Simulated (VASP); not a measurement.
# Ca3Ge2OsPt4 (a cell with a defect) in VASP: notebook

One crystal, Ca3Ge2OsPt4 (a cell with a defect), is run at these levels: PBEsol; tasks: single point.

All numbers are computed with VASP 6.6.1; they aren't measurements. Logs are shortened: lines on timing, memory, paths and dates and some standing lists are left out, and cuts for length are marked.

## (1) The crystal as given

The cell holds a defect, 10 atoms: a = 5.356 Å, b = 5.403 Å, c = 7.560 Å, α = 79.86°, β = 78.94°, γ = 61.26°.

The cell was built by a generator and needn't be a form met in nature.

## (2) Single point, PBEsol

The input, INCAR:

```
SYSTEM = Ca3Ge2OsPt4
PREC     = Accurate       ! precision mode
ENCUT    = 520            ! plane-wave cutoff, eV
EDIFF    = 1E-6           ! SCF threshold, eV
ISMEAR   = 1              ! smearing method
SIGMA    = 0.15           ! smearing width, eV
LREAL    = .False.        ! projectors in reciprocal space
LASPH    = .True.         ! aspherical terms in the spheres
NELM     = 100            ! most SCF steps
ALGO     = Normal         ! electronic algorithm
ISIF     = 2              ! what is computed and relaxed
LWAVE    = .False.        ! write WAVECAR
LCHARG   = .False.        ! write CHGCAR
GGA      = PS             ! functional
NBANDS   = 64             ! bands
```

The input, KPOINTS:

```
Automatic mesh
0
Gamma
  3 3 2
  0 0 0
```

The input, POSCAR:

```
Ca3Ge2OsPt4
1.0
    4.6156850000      2.7178330000     -0.0279210000
    4.6424770000     -2.7635680000      0.0167870000
    1.6075380000      0.0534150000     -7.3868140000
Pt Ge Ca Os
4 2 3 1
Direct
    0.2420491362      0.0091636868      0.9982278662
    0.0115422970      0.7394622922      0.5068668415
    0.7474499359      0.9900360917      0.0029385045
    0.0129222509      0.2496551518      0.4845917548
    0.1119755157      0.8909215593      0.7436405508
    0.8501424636      0.1504371866      0.2579453823
    0.5071542710      0.2067444816      0.6593058070
    0.7743442581      0.5376663738      0.8401798582
    0.2202381966      0.4753527286      0.1592427365
    0.4937078626      0.8042768752      0.3468372940
```

Potentials or basis: VASP PAW PBE potentials, release 64 (Pt, Ge_d, Ca_sv, Os).

Started as:

```console
cat potpaw_PBE.64/Pt/POTCAR potpaw_PBE.64/Ge_d/POTCAR potpaw_PBE.64/Ca_sv/POTCAR potpaw_PBE.64/Os/POTCAR > POTCAR
mpirun -np 1 vasp_std > vasp.out
```

OUTCAR:

```text
SYSTEM = Ca3Ge2OsPt4
   PREC = Accurate
   ENCUT = 520
   EDIFF = 1E-6
   ISMEAR = 1
   LREAL = .False.
   LASPH = .True.
   NELM = 100
   ISIF = 2
   GGA = PS

 ion  position               nearest neighbor table
   1  0.242  0.009  0.998-   5 2.44   6 2.50   3 2.67   3 2.69   9 2.93   7 2.97   8 2.97   9 2.97
                            10 2.98   8 2.99
   2  0.012  0.739  0.507-   5 2.34   6 2.55   4 2.68   4 2.74  10 2.79   7 2.88   8 2.88   9 2.98
                             7 3.05  10 3.08
   3  0.747  0.990  0.003-   5 2.42   6 2.49   1 2.67   1 2.69   8 2.86   7 2.92  10 2.94   9 2.96
                             9 2.99   8 3.06
   4  0.013  0.250  0.485-   6 2.31   5 2.44   2 2.68  10 2.72   2 2.74   9 2.82   7 2.87   7 3.07
                             8 3.09  10 3.13
   5  0.112  0.891  0.744-   2 2.34   3 2.42   4 2.44   1 2.44   7 2.98
   6  0.850  0.150  0.258-   4 2.31   3 2.49   1 2.50   2 2.55
   7  0.507  0.207  0.659-   4 2.87   2 2.88   3 2.92   1 2.97   5 2.98   2 3.05   4 3.07
   8  0.774  0.538  0.840-   3 2.86   2 2.88   1 2.97   1 2.99   3 3.06   4 3.09
   9  0.220  0.475  0.159-   4 2.82   1 2.93   3 2.96   1 2.97   2 2.98   3 2.99
  10  0.494  0.804  0.347-   4 2.72   2 2.79   3 2.94   1 2.98   2 3.08   4 3.13

  Warning from LATTYP: Got some problem with cell dimensions!
  Tried to take original basis but could not verify dimensions!
  LATTYP: Found a triclinic cell.
 ALAT       =    10.0361802876
 B/A-ratio  =     1.4986222136
 C/A-ratio  =     0.5383316966
 COS(alpha) =     0.0057328417
 COS(beta)  =     0.6709559487
 COS(gamma) =     0.7088416376

  Lattice vectors:

 A1 = (  -6.2500150000,   2.7101530000,   7.3700270000)
 A2 = (   1.4006090000,   2.6110030000,  14.7457070000)
 A3 = (  -4.6424770000,   2.7635680000,  -0.0167870000)

Analysis of symmetry for initial positions (statically):
=====================================================================
 Subroutine PRICEL returns:
 Original cell was already a primitive cell.

 Routine SETGRP: Setting up the symmetry group for a
 triclinic supercell.

 Subroutine GETGRP returns: Found  1 space group operations
 (whereof  1 operations were pure point group operations)
 out of a pool of  2 trial point group operations.

The static configuration has the point symmetry C_1 .

Analysis of symmetry for dynamics (positions and initial velocities):
=====================================================================
 Subroutine PRICEL returns:
 Original cell was already a primitive cell.
[... 118 lines left out ...]
   TEBEG  =    0.0;   TEEND  =   0.0 temperature during run
   PSTRESS=    0.0 pullay stress
   NELECT =     106.0000    total number of electrons
   NUPDOWN=      -1.0000    fix difference up-down
   EMIN   =  10.00;   EMAX   =-10.00  energy-range for DOS
   EFERMI =   0.00;   METHOD = LEGACY
   ISMEAR =     1;   SIGMA  =   0.15  broadening in eV -4-tet -1-fermi 0-gaus
   EFERMI_NEDOS =   21; number of points for ismear=-14 and -15
   IALGO  =     38    algorithm
   IMIX   =      4    mixing-type and parameters
     AMIX     =   0.40;   BMIX     =  1.00
     AMIX_MAG =   1.60;   BMIX_MAG =  1.00
  volume/ion in A,a.u.               =      18.74       126.44
  Fermi-wavevector in a.u.,A,eV,Ry     =   1.353984  2.558658 24.943184  1.833272
  Thomas-Fermi vector in A             =   2.481194
   LORBIT       =      0    0 simple, 1 ext, 2 COOP (PROOUT), +10 PAW based schemes
   GGA     = PS    functional components
   LHFCALC =     F    Hartree Fock is set to
   AEXX    =    0.0000 exact exchange contribution
   IVDW    =     0    specifies the selected vdW correction
   LEPSILON=     F    determine dielectric tensor
   LRPA    =     F    only Hartree local field effects (RPA)
 non-spin polarized calculation
 Methfessel and Paxton  Order N= 1 SIGMA  =   0.15
  energy-cutoff  :      520.00
  volume of cell :      187.37
 maximum number of plane-waves:      5064
   NGX = 19   NGY = 21   NGZ = 29

 number of electron     105.9999999 magnetization

 Free energy of the ion-electron system (eV)
  ---------------------------------------------------
  ext. energy  EPLUGINS =         0.00000000
  ---------------------------------------------------
  free energy    TOTEN  =       -60.32869186 eV

  energy without entropy =      -60.32981416  energy(sigma->0) =      -60.32906596

 E-fermi :   6.8893     XC(G=0): -11.5905

 val. band max:        6.8849323215   @ k =   0.0000   0.0000   0.0000
 cond. band min:       6.9315966032   @ k =   0.3333   0.3333   0.5000
 fundamental gap:      0.0466642817
 Fermi energy:         6.8893413066

 k-point     1 :       0.0000    0.0000    0.0000
  band No.  band energies     occupation
      1     -33.3118      2.00000
      2     -33.0960      2.00000
      3     -33.0045      2.00000
      4     -17.6073      2.00000
      5     -17.5934      2.00000
      6     -17.5778      2.00000
[... 659 lines left out ...]
     63      10.6385      0.00000
     64      11.0217      0.00000

------------------------ aborting loop because EDIFF is reached ----------------------------------------

  FORCE on cell =-STRESS in cart. coord.  units (eV):
  Direction    XX          YY          ZZ          XY          YZ          ZX
  --------------------------------------------------------------------------------------
  -------------------------------------------------------------------------------------
  Total        5.0574402      0.5464232      7.0716300      1.0475451      1.3925422     -2.0865396
  in kB       43.2465466      4.6725052     60.4700335      8.9576359     11.9077320    -17.8421550
  external PRESSURE =      36.1296951 kB  Pullay stress =       0.0000000 kB

 VOLUME and BASIS-vectors are now :
 -----------------------------------------------------------------------------
  energy-cutoff  :      520.00
  volume of cell :      187.37
      direct lattice vectors                 reciprocal lattice vectors
     4.615685000  2.717833000 -0.027921000     0.108947769  0.183171811  0.025034040
     4.642477000 -2.763568000  0.016787000     0.107141511 -0.181731967  0.022002292
     1.607538000  0.053415000 -7.386814000    -0.000168320 -0.001105358 -0.135420984

 POSITION                                       TOTAL-FORCE (eV/Angst)
 -----------------------------------------------------------------------------------
      2.76445      0.68584     -7.38033         0.615903      1.029808     -0.699873
      4.30102     -1.98511     -3.73204        -1.664209      0.582273      1.695212
      8.05094     -0.70443     -0.02596        -0.957855     -0.910505     -1.023346
      1.99766     -0.62893     -3.57576         1.901512     -1.366486     -0.777889
      5.84836     -2.11807     -5.48130         1.171902      1.072222     -0.688770
      5.03705      1.90858     -1.92661        -1.240695     -0.616573      0.871564
      4.36053      0.84222     -4.88086        -0.648193     -1.035356      0.912088
      7.42085      0.66354     -6.21885        -0.413391      0.267374     -0.237745
      3.47935     -0.70659     -1.17447         0.556840      0.030942     -0.163304
      6.57019     -0.86233     -2.56231         0.678186      0.946300      0.112062
 -----------------------------------------------------------------------------------
    total drift:                                0.000648     -0.000626      0.000127

  FREE ENERGIE OF THE ION-ELECTRON SYSTEM (eV)
  ---------------------------------------------------
  free  energy   TOTEN  =       -60.3286918639 eV

  energy  without entropy=      -60.3298141552  energy(sigma->0) =      -60.32906596
```

OSZICAR:

```text
N       E                     dE             d eps       ncg     rms          rms(c)
DAV:   1     0.124384439620E+04    0.12438E+04   -0.48978E+04  1640   0.291E+03
DAV:   2     0.155149726279E+03   -0.10887E+04   -0.10478E+04  1280   0.926E+02
DAV:   3    -0.422836412716E+02   -0.19743E+03   -0.18902E+03  1448   0.220E+02
DAV:   4    -0.648332239787E+02   -0.22550E+02   -0.22247E+02  2104   0.750E+01
DAV:   5    -0.658231345212E+02   -0.98991E+00   -0.98705E+00  1936   0.143E+01    0.241E+01
DAV:   6    -0.679750152701E+02   -0.21519E+01   -0.94096E+01  1712   0.267E+01    0.206E+01
DAV:   7    -0.605881166538E+02    0.73869E+01   -0.24001E+01  2088   0.294E+01    0.763E+00
DAV:   8    -0.604201971612E+02    0.16792E+00   -0.31494E+00  1648   0.681E+00    0.409E+00
DAV:   9    -0.604319520646E+02   -0.11755E-01   -0.13003E+00  2208   0.391E+00    0.294E+00
DAV:  10    -0.603478176255E+02    0.84134E-01   -0.97503E-01  1800   0.247E+00    0.119E+00
DAV:  11    -0.603301711405E+02    0.17646E-01   -0.68735E-02  1688   0.946E-01    0.503E-01
DAV:  12    -0.603287866448E+02    0.13845E-02   -0.16732E-02  1704   0.379E-01    0.183E-01
DAV:  13    -0.603287363811E+02    0.50264E-04   -0.25681E-03  1728   0.213E-01    0.120E-01
DAV:  14    -0.603287591537E+02   -0.22773E-04   -0.17449E-04  1784   0.635E-02    0.923E-02
DAV:  15    -0.603286937121E+02    0.65442E-04   -0.23506E-04  1784   0.428E-02    0.255E-02
DAV:  16    -0.603286920419E+02    0.16701E-05   -0.16520E-05  1368   0.169E-02    0.111E-02
DAV:  17    -0.603286918639E+02    0.17801E-06   -0.16996E-06   920   0.688E-03
   1 F= -.60328692E+02 E0= -.60329066E+02  d E =0.112229E-02
```

stdout:

```text
POSCAR found type information on POSCAR PtGeCaOs
 POSCAR found :  4 types and      10 ions
 scaLAPACK will be used
 -----------------------------------------------------------------------------
|                                                                             |
|                                                                             |
|     You enforced a specific xc type in the INCAR file but a different       |
|     I HOPE YOU KNOW WHAT YOU ARE DOING!                                     |
|                                                                             |
 -----------------------------------------------------------------------------

 LDA part: xc-table for (Slater+PW92), standard interpolation
 POSCAR, INCAR and KPOINTS ok, starting setup
 FFT: planning ... GRIDC
 FFT: planning ... GRID_SOFT
 FFT: planning ... GRID
 WAVECAR not read
 entering main loop
```

It took 2 min on 1 thread of Intel Xeon Platinum 8488C (Sapphire Rapids), shared host; peak memory 0.35 GiB.

What came out:

```yaml
Free_energy: -60.3287 eV
Pressure: 3.6 GPa
Largest_force: 2.467 eV/Å
Band_gap_on_the_k_mesh: none (metal or under the smearing width)
```

Forces in eV/Å, atoms in the order of the input:
```
Pt   0.616  1.030 -0.700
Pt  -1.664  0.582  1.695
Pt  -0.958 -0.911 -1.023
Pt   1.902 -1.366 -0.778
Ge   1.172  1.072 -0.689
Ge  -1.241 -0.617  0.872
Ca  -0.648 -1.035  0.912
Ca  -0.413  0.267 -0.238
Ca   0.557  0.031 -0.163
Os   0.678  0.946  0.112
```

Stress tensor (GPa, compression positive):
```
 4.32  0.90 -1.78
 0.90  0.47  1.19
-1.78  1.19  6.05
```

Caveat: the k mesh is coarse (spacing up to 0.45 Å⁻¹), so the values aren't converged; the PAW data sets were made with another functional, which shifts forces and pressure a little. Spin-orbit coupling is left out, which matters for the levels of Os, Pt.

## (3) Single point, PBEsol

The input, INCAR:

```
SYSTEM = Ca3Ge2OsPt4
PREC = Accurate ; ENCUT = 520
EDIFF = 1E-7 ; ISMEAR = 1
SIGMA = 0.15 ; LREAL = .FALSE.
LASPH = .TRUE. ; NELM = 80
ALGO = Normal ; ISIF = 2
LWAVE = .FALSE. ; LCHARG = .FALSE.
GGA = PS ; NBANDS = 64
```

The input, KPOINTS:

```
regular mesh
0
G
  3 3 2
  0 0 0
```

The input, POSCAR:

```
Ca3Ge2OsPt4
1.0
    4.6156850000      2.7178330000     -0.0279210000
    4.6424770000     -2.7635680000      0.0167870000
    1.6075380000      0.0534150000     -7.3868140000
Pt Ge Ca Os
4 2 3 1
Direct
    0.2401787248      0.0106935972      0.9982929695
    0.0164952224      0.7282788795      0.5025357420
    0.7425965205      0.9891723103      0.0024078308
    0.0120563753      0.2491436697      0.4925443836
    0.1341008274      0.8909560105      0.7449006093
    0.8310199592      0.1633772256      0.2565871708
    0.4969254509      0.2059528218      0.6570858119
    0.7751823036      0.5474853026      0.8439917088
    0.2345311869      0.4872385974      0.1609734493
    0.4942327437      0.8062273522      0.3429383312
```

Potentials or basis: VASP PAW PBE potentials, release 64 (Pt, Ge_d, Ca_sv, Os).

Started as:

```console
cat potpaw_PBE.64/Pt/POTCAR potpaw_PBE.64/Ge_d/POTCAR potpaw_PBE.64/Ca_sv/POTCAR potpaw_PBE.64/Os/POTCAR > POTCAR
mpirun -np 1 vasp_std > vasp.out
```

Run time: 1.9 min. Hardware: 1 thread of Intel Xeon Platinum 8488C (Sapphire Rapids), shared host; peak memory 0.35 GiB.

Results (log left out):

| Quantity | Value |
| --- | --- |
| Free energy | -60.6445 eV |
| Pressure | 2.0 GPa |
| Largest force | 1.671 eV/Å |
| Band gap on the k mesh | none (metal or under the smearing width) |

Forces in eV/Å, atoms in the order of the input:
```
Pt   0.845  0.582 -1.318
Pt  -0.500 -0.224  0.901
Pt  -0.331 -0.677 -0.687
Pt   0.926 -1.101  0.368
Ge  -0.432  0.609  0.183
Ge  -0.345 -0.118  0.102
Ca   0.000 -0.509  0.846
Ca  -0.599  0.626 -0.097
Ca  -0.178 -0.068 -0.214
Os   0.612  0.881 -0.083
```

Stress tensor (GPa, compression positive):
```
 2.55  0.89 -1.47
 0.89 -0.09  0.37
-1.47  0.37  3.46
```

Levels at points of the mesh, in eV from the Fermi level:
```csv
k point,band 50,band 51,band 52,band 53,band 54,band 55,band 56,band 57
"(0.00, 0.00, 0.00)",-0.86,-0.71,-0.10,-0.07,0.20,0.64,0.90,1.42
"(0.00, 0.00, 0.50)",-0.95,-0.53,-0.31,-0.14,0.29,0.66,0.93,1.22
```

Caveat: the k mesh is coarse (spacing up to 0.45 Å⁻¹), so the values aren't converged; the PAW data sets were made with another functional, which shifts forces and pressure a little.
